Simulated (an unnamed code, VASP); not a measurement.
# Cross-check of BaSc between VASP and the unnamed code

One calculation is typed for both programs; each brings its own data sets. How far apart do they land? The cell is generated by rule, not measured, and may not be a known phase. The cell is taken from a series of runs on this material, whose earlier steps may have relaxed, scaled, displaced or heated it; both programs get it as it stands.

Method: plane waves, with VASP 6.6.1 beside it; LDA, in the unnamed code.

The structure was built from a prototype and need not be the compound's stable phase.

## Step 1: The starting structure

Symmetry: Pm-3m, No. 221, cubic system. Conventional cell: a = 4.058 Å, b = 4.058 Å, c = 4.058 Å, α = 90.00°, β = 90.00°, γ = 90.00°. Nearest to Ba lie 8 Sc at 3.51 Å. Nearest to Sc lie 8 Ba at 3.51 Å. Farther neighbours are not listed.

As a file:

```
Ba Sc
1.0
     4.05771    0.00000    0.00000
     0.00000    4.05771    0.00000
     0.00000    0.00000    4.05771
Ba Sc
1 1
Direct
  0.00000 0.00000 0.00000
  0.50000 0.50000 0.50000
```

## Step 2: VASP: relaxation of cell and atoms, LDA

The relaxed volume is the usual yardstick between codes: in a stiff, nearly cubic crystal its relative difference is about their pressure difference at one cell divided by the bulk modulus.

Lines of VASP's logs that name or quote its potential files are left out.

Contents of INCAR:

```
PREC = Accurate
ENCUT = 600
EDIFF = 1E-7
ISMEAR = 1
SIGMA = 0.15
LREAL = False
LASPH = True
NELM = 80
ALGO = Fast
ISIF = 3
LWAVE = False
LCHARG = False
GGA = CA
IBRION = 2
NSW = 80
EDIFFG = -0.001
```

Contents of POSCAR:

```
BaSc
1.0
    4.0577067173      0.0000000000      0.0000000000
    0.0000000000      4.0577067173      0.0000000000
    0.0000000000      0.0000000000      4.0577067173
Ba Sc
1 1
Direct
    0.0000000000      0.0000000000      0.0000000000
    0.5000000000      0.5000000000      0.5000000000
```

Contents of KPOINTS:

```
Automatic mesh
0
Gamma
  10 10 10
```

PAW data sets: Ba_sv and Sc_sv (LDA family, release 64).

Run with:

```bash
$ mpirun -np 1 vasp_std > vasp.out
```

Numbers of over 12 decimals in the logs are rounded to 6 here.

Output:

```text
[banner, memory and clock lines left out]
POSCAR found type information on POSCAR BaSc
 POSCAR found :  2 types and       2 ions
 LDA part: xc-table for (Slater(with rela. corr.)+CA(PZ))
 , standard interpolation
 POSCAR, INCAR and KPOINTS ok, starting setup
 FFT: planning ... GRIDC
 FFT: planning ... GRID_SOFT
 FFT: planning ... GRID
 WAVECAR not read
 entering main loop
N       E                     dE             d eps       ncg     rms          rms(c)
DAV:   1     0.270805472148E+03    0.27081E+03   -0.10714E+04  1568   0.158E+03
DAV:   2     0.140693110390E+02   -0.25674E+03   -0.25316E+03  1842   0.451E+02
DAV:   3    -0.900766599022E+01   -0.23077E+02   -0.22505E+02  2446   0.139E+02
DAV:   4    -0.996180427299E+01   -0.95414E+00   -0.91126E+00  2486   0.220E+01
DAV:   5    -0.999497067255E+01   -0.33166E-01   -0.33070E-01  2076   0.371E+00    0.757E+00
RMM:   6    -0.784535190260E+01    0.21496E+01   -0.58571E+00  1889   0.223E+01    0.278E+00
RMM:   7    -0.842120690266E+01   -0.57586E+00   -0.93919E+00  2244   0.143E+01    0.299E+00
RMM:   8    -0.806617954524E+01    0.35503E+00   -0.14051E+00  1893   0.145E+01    0.138E+00
RMM:   9    -0.811123991396E+01   -0.45060E-01   -0.29568E-01  2026   0.458E+00    0.106E+00
RMM:  10    -0.808686981123E+01    0.24370E-01   -0.24897E-01  1945   0.422E+00    0.235E-01
RMM:  11    -0.809338195317E+01   -0.65121E-02   -0.80137E-02  2228   0.156E+00    0.139E-01
RMM:  12    -0.809302147735E+01    0.36048E-03   -0.15521E-02  1973   0.972E-01    0.565E-02
RMM:  13    -0.809369340221E+01   -0.67192E-03   -0.73184E-03  2077   0.431E-01    0.191E-02
RMM:  14    -0.809399692964E+01   -0.30353E-03   -0.29474E-03  2292   0.197E-01    0.277E-02
[...]
RMM:  23    -0.809429938454E+01   -0.13324E-05   -0.15786E-05  1477   0.151E-02    0.335E-03
RMM:  24    -0.809430021946E+01   -0.83493E-06   -0.92898E-06  1406   0.115E-02    0.285E-03
RMM:  25    -0.809430083188E+01   -0.61242E-06   -0.68650E-06  1345   0.992E-03    0.102E-03
RMM:  26    -0.809430124358E+01   -0.41170E-06   -0.41030E-06  1263   0.851E-03    0.103E-03
RMM:  27    -0.809430147487E+01   -0.23129E-06   -0.27980E-06  1294   0.607E-03    0.553E-04
RMM:  28    -0.809430159939E+01   -0.12452E-06   -0.13794E-06  1282   0.577E-03    0.218E-04
RMM:  29    -0.809430171599E+01   -0.11660E-06   -0.12141E-06  1179   0.452E-03    0.162E-04
RMM:  30    -0.809430177003E+01   -0.54049E-07   -0.57761E-07  1132   0.426E-03
   1 F= -.80943018E+01 E0= -.80941287E+01  d E =-.809430E+01
[...]
2 F= -.80953292E+01 E0= -.80951409E+01  d E =-.102741E-02
[...]
3 F= -.80954001E+01 E0= -.80952049E+01  d E =-.109836E-02
       N       E                     dE             d eps       ncg     rms          rms(c)
DAV:   1    -0.809548394114E+01   -0.83888E-04   -0.21444E-03  2078   0.613E-01    0.591E-02
RMM:   2    -0.809538896123E+01    0.94980E-04   -0.25870E-04  1723   0.237E-01    0.195E-02
RMM:   3    -0.809540779337E+01   -0.18832E-04   -0.31573E-04  2134   0.107E-01    0.159E-02
RMM:   4    -0.809540306332E+01    0.47301E-05   -0.39959E-05  1884   0.584E-02    0.671E-03
RMM:   5    -0.809540150031E+01    0.15630E-05   -0.15918E-05  2005   0.421E-02    0.204E-03
RMM:   6    -0.809540189263E+01   -0.39232E-06   -0.50636E-06  1728   0.203E-02    0.158E-03
RMM:   7    -0.809540201955E+01   -0.12692E-06   -0.18196E-06  1436   0.102E-02    0.984E-04
RMM:   8    -0.809540206866E+01   -0.49112E-07   -0.94854E-07  1275   0.790E-03
   4 F= -.80954021E+01 E0= -.80952054E+01  d E =-.110030E-02
[... lines that VASP prints between these steps are left out, but for these:]
WARNING in EDDRMM: call to ZHEGV failed, returncode =   8  4     10
WARNING in EDDRMM: call to ZHEGV failed, returncode =   8  4      9
 ZBRENT: extrapolating
 reached required accuracy - stopping structural energy minimisation
```

Hardware: 1 MPI rank of an x86-64 processor (model not recorded), shared host.

From OUTCAR (step 2):

```text
 ion  position               nearest neighbor table
   1  0.000  0.000  0.000-   2 3.51   2 3.51   2 3.51   2 3.51   2 3.51   2 3.51   2 3.51   2 3.51

   2  0.500  0.500  0.500-   1 3.51   1 3.51   1 3.51   1 3.51   1 3.51   1 3.51   1 3.51   1 3.51

----------------------------------------------------------------------------------------

  volume of cell :      66.8101

  direct lattice vectors                    reciprocal lattice vectors
     4.057706717  0.000000000  0.000000000     0.246444622  0.000000000  0.000000000
     0.000000000  4.057706717  0.000000000     0.000000000  0.246444622  0.000000000
     0.000000000  0.000000000  4.057706717     0.000000000  0.000000000  0.246444622

 Following reciprocal coordinates:
            Coordinates               Weight
  0.000000  0.000000  0.000000      1.000000
  0.100000  0.000000  0.000000      6.000000
  0.200000  0.000000  0.000000      6.000000
  0.300000  0.000000  0.000000      6.000000
  0.400000  0.000000  0.000000      6.000000
  0.500000  0.000000  0.000000      3.000000
  0.100000  0.100000  0.000000     12.000000
  0.200000  0.100000  0.000000     24.000000
  0.300000  0.100000  0.000000     24.000000
  0.400000  0.100000  0.000000     24.000000
  0.500000  0.100000  0.000000     12.000000
  0.200000  0.200000  0.000000     12.000000
  0.300000  0.200000  0.000000     24.000000
  0.400000  0.200000  0.000000     24.000000
  0.500000  0.200000  0.000000     12.000000
  0.300000  0.300000  0.000000     12.000000
  0.400000  0.300000  0.000000     24.000000
  0.500000  0.300000  0.000000     12.000000
  0.400000  0.400000  0.000000     12.000000
  0.500000  0.400000  0.000000     12.000000
  0.500000  0.500000  0.000000      3.000000
  0.100000  0.100000  0.100000      8.000000
  0.200000  0.100000  0.100000     24.000000
  0.300000  0.100000  0.100000     24.000000
 [... further k-points ...]
   k-points           NKPTS =     56   k-points in BZ     NKDIM =     56   number of bands    NBANDS=     14
[...]
1     -46.5961      2.00000
      2     -25.5958      2.00000
      3     -25.5547      2.00000
      4     -25.5524      2.00000
      5     -24.5164      2.00000
      6     -10.3342      2.00000
      7      -9.6624      2.00000
      8      -9.5932      2.00000
      9       1.8317      2.00000
     10       2.0958      2.00000
     11       3.0898     -0.04162
     12       3.9032     -0.00000
     13       4.0817     -0.00000
     14       4.2320     -0.00000

 k-point    12 :       0.2000    0.2000    0.0000
  band No.  band energies     occupation
      1     -46.5966      2.00000
      2     -25.5718      2.00000
      3     -25.5617      2.00000
      4     -25.5534      2.00000
      5     -24.5475      2.00000
      6      -9.9033      2.00000
      7      -9.8516      2.00000
      8      -9.6120      2.00000
      9       0.3792      2.00000
     10       2.2988      2.00000
     11       2.6184      2.00858
     12       3.8195     -0.00000
     13       3.9932     -0.00000
     14       4.4106     -0.00000

 k-point    13 :       0.3000    0.2000    0.0000
  band No.  band energies     occupation
      1     -46.5962      2.00000
      2     -25.5794      2.00000
      3     -25.5621      2.00000
      4     -25.5527      2.00000
      5     -24.5305      2.00000
      6     -10.0851      2.00000
      7      -9.8476      2.00000
      8      -9.5944      2.00000
      9       0.8702      2.00000
     10       2.3564      2.00000
     11       2.9572      0.86710
     12       3.7136     -0.00000
     13       3.9077     -0.00000
     14       4.2675     -0.00000

 k-point    14 :       0.4000    0.2000    0.0000
  band No.  band energies     occupation
      1     -46.5960      2.00000
      2     -25.5870      2.00000
      3     -25.5608      2.00000
      4     -25.5522      2.00000
      5     -24.5169      2.00000
      6     -10.2401      2.00000
      7      -9.8275      2.00000
      8      -9.5800      2.00000
      9       1.3921      2.00000
     10       2.2533      2.00000
     11       3.1854     -0.04613
     12       3.7083     -0.00000
     13       3.8944     -0.00000
     14       4.0279     -0.00000

 [... further k-points ...]

------------------------ aborting loop because EDIFF is reached ----------------------------------------

  FORCE on cell =-STRESS in cart. coord.  units (eV):
  Direction    XX          YY          ZZ          XY          YZ          ZX
  --------------------------------------------------------------------------------------
  augment    18.82949    18.82949    18.82949     0.00000    -0.00000    -0.00000
  -------------------------------------------------------------------------------------
  Total       -0.0006772     -0.0006772     -0.0006772     -0.0000000      0.0000000     -0.0000000
  in kB       -0.0160028     -0.0160028     -0.0160028     -0.0000000      0.0000000     -0.0000000
  external PRESSURE =      -0.0160028 kB  Pullay stress =       0.0000000 kB

 VOLUME and BASIS-vectors are now :
 -----------------------------------------------------------------------------
  energy-cutoff  :      600.00
  volume of cell :       67.80
      direct lattice vectors                 reciprocal lattice vectors
     4.077576852  0.000000000 -0.000000000     0.245243692 -0.000000000 -0.000000000
     0.000000000  4.077576852 -0.000000000    -0.000000000  0.245243692 -0.000000000
     0.000000000  0.000000000  4.077576852     0.000000000  0.000000000  0.245243692

 POSITION                                       TOTAL-FORCE (eV/Angst)
 -----------------------------------------------------------------------------------
      0.00000      0.00000      0.00000        -0.000000     -0.000000      0.000000
      2.03879      2.03879      2.03879         0.000000      0.000000      0.000000
 -----------------------------------------------------------------------------------
    total drift:                                0.000000      0.000000     -0.000000

  FREE ENERGIE OF THE ION-ELECTRON SYSTEM (eV)
  ---------------------------------------------------
  free  energy   TOTEN  =        -8.0954020687 eV

  energy  without entropy=       -8.0948119227  energy(sigma->0) =       -8.09520535

 reached required accuracy - stopping structural energy minimisation

[... 10 further parts left out ...]
```

CONTCAR:

```
BaSc
   1.00000000000000
     4.0775768518297824    0.0000000000000000   -0.0000000000000000
     0.0000000000000000    4.0775768518297824   -0.0000000000000000
     0.0000000000000000    0.0000000000000000    4.0775768518297824
  Ba              Sc
     1     1
Direct
     0.0000000000000000    0.0000000000000000    0.0000000000000000
     0.5000000000000000    0.5000000000000000    0.5000000000000000
```

(Continued in part 2 of 2.)

[Lines on the potential files, build, host, timing and source positions are cut from VASP's logs without a mark.]

[Logs are printed without paths, hosts, clocks, repeated set-up lines and the standing remarks that a program may print on its own settings, such as how far it seeks lower states.]

[Hosts, paths, dates, database ids (printed as entryN), source tags and the programs' standing remarks are cut or masked in the printed files.]

[VASP runs that did not converge can be left out without a line of their own.]
